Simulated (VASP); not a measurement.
Calculation: LDA (Ceperley-Alder, Perdew-Zunger), VASP's LDA PAW potentials (set 64) (plane waves; VASP).

VASP input:

### INCAR
```
SYSTEM=MnSb
PREC=Accurate; ENCUT=400; LREAL=.False.
LASPH=.True.; ICHARG=11
EDIFF=1E-7; NELM=100; ALGO=Normal
LMAXMIX=4
ISMEAR=0; SIGMA=0.05
MAGMOM=2*2.1 2*-0.1
ISPIN=2
LWAVE=.False.; LCHARG=.False.; LORBIT=11
```

### KPOINTS
```
k-points along high-symmetry lines
10
Line-mode
Reciprocal
  0.000000   0.000000   0.000000 ! GAMMA
 -0.000000   0.500000   0.000000 ! M

 -0.000000   0.500000   0.000000 ! M
 -0.333333   0.666667   0.000000 ! K

 -0.333333   0.666667   0.000000 ! K
  0.000000   0.000000   0.000000 ! GAMMA

  0.000000   0.000000   0.000000 ! GAMMA
  0.000000   0.000000   0.500000 ! A

  0.000000   0.000000   0.500000 ! A
 -0.000000   0.500000   0.500000 ! L

 -0.000000   0.500000   0.500000 ! L
 -0.333333   0.666667   0.500000 ! H

 -0.333333   0.666667   0.500000 ! H
  0.000000   0.000000   0.500000 ! A

 -0.000000   0.500000   0.500000 ! L
 -0.000000   0.500000   0.000000 ! M

 -0.333333   0.666667   0.500000 ! H
 -0.333333   0.666667   0.000000 ! K
```

**POSCAR**
```
MnSb
1
    1.9493778585    -3.3764215621    -0.0000000000
    1.9493778585     3.3764215621     0.0000000000
    0.0000000000     0.0000000000     5.2749630300
Mn Sb
2 2
Direct
  0.0000000000   0.0000000000   0.5000000000
  0.0000000000   0.0000000000   0.0000000000
  0.3333330000   0.6666670000   0.2500000000
  0.6666670000   0.3333330000   0.7500000000
```

POTCAR, in this order: Mn_pv Sb (LDA.64 set). Program: vasp_std. Read from the step before: CHGCAR.

The resulting files:

### OSZICAR
```
       N       E                     dE             d eps       ncg     rms          rms(c)
DAV:   1     0.277243051820E+03    0.27724E+03   -0.17080E+04 10072   0.129E+03
DAV:   2    -0.162139226268E+02   -0.29346E+03   -0.28554E+03  9224   0.382E+02
DAV:   3    -0.289154317004E+02   -0.12702E+02   -0.12311E+02 10464   0.918E+01
DAV:   4    -0.291531595929E+02   -0.23773E+00   -0.23756E+00  9312   0.126E+01
DAV:   5    -0.291598272578E+02   -0.66677E-02   -0.66674E-02 10216   0.223E+00
DAV:   6    -0.291601968218E+02   -0.36956E-03   -0.36956E-03 10600   0.457E-01
DAV:   7    -0.291602042962E+02   -0.74744E-05   -0.74746E-05 10528   0.534E-02
DAV:   8    -0.291602045472E+02   -0.25100E-06   -0.25065E-06 10352   0.910E-03
DAV:   9    -0.291602045484E+02   -0.12005E-08   -0.20659E-08  6040   0.111E-03
   1 F= -.29160205E+02 E0= -.29157439E+02  d E =-.553101E-02  mag=     4.1746
```

File OUTCAR:
```



 magnetization (x)

# of ion       s       p       d       tot
------------------------------------------
    1        0.019   0.012   2.012   2.044
    2        0.019   0.012   2.012   2.044
    3       -0.011  -0.083   0.003  -0.090
    4       -0.011  -0.083   0.003  -0.090
--------------------------------------------------
tot          0.017  -0.142   4.032   3.907
```
(Selected blocks of OUTCAR.)

**OUTCAR**
```
 val. band max:        9.9676722829   @ k =  -0.2222   0.4444   0.0000

 cond. band min:       9.9771682734   @ k =   0.0000   0.5000   0.2778



 spin component 1

 k-point     1 :       0.0000    0.0000    0.0000
  band No.  band energies     occupation
      1     -38.4237      1.00000
      2     -38.4237      1.00000
      3     -38.3994      1.00000
      4     -38.3994      1.00000
      5     -38.3392      1.00000
      6     -38.1117      1.00000
      7      -2.8121      1.00000
      8       1.3985      1.00000
      9       3.7057      1.00000
     10       5.9862      1.00000
     11       5.9862      1.00000
     12       7.0521      1.00000
     13       7.5912      1.00000
     14       7.5912      1.00000
     15       8.1861      1.00000
     16       8.1861      1.00000
     17       9.2626      1.00000
     18       9.2627      1.00000
     19      10.9710      0.00000
     20      10.9710      0.00000
     21      11.1344      0.00000
     22      13.4598      0.00000
     23      13.6116      0.00000
     24      13.6116      0.00000

 k-point     2 :       0.0000    0.0556    0.0000
  band No.  band energies     occupation
      1     -38.4240      1.00000
      2     -38.4238      1.00000
      3     -38.3996      1.00000
      4     -38.3994      1.00000
      5     -38.3392      1.00000
      6     -38.1114      1.00000
      7      -2.7721      1.00000
      8       1.3920      1.00000
      9       3.7517      1.00000
     10       5.9826      1.00000
     11       5.9988      1.00000
     12       7.0403      1.00000
     13       7.5527      1.00000
     14       7.5674      1.00000
     15       8.1472      1.00000
     16       8.1977      1.00000
     17       9.2556      1.00000
     18       9.2628      1.00000
     19      10.7147      0.00000
     20      10.8698      0.00000
     21      11.1168      0.00000
     22      12.9965      0.00000
     23      13.6674      0.00000
...
```

The density is held fixed in this step, so its total energy and stress have no physical meaning. The moments are summed over the k-points of the lines only, so they are rough. The bands are metallic: the "val. band max" and "cond. band min" are merely levels next to the Fermi level, not the edges of a gap. Unless said otherwise, spin-orbit coupling is left out, though it shifts the bands of the heavy elements here.

The compound is MnSb in the NiAs type structure. It was run as a ferromagnet and relaxed first, which changed the volume by -19 %. LDA overbinds it strongly: the cell is far too small, and the Mn moments are well below those of real MnSb.
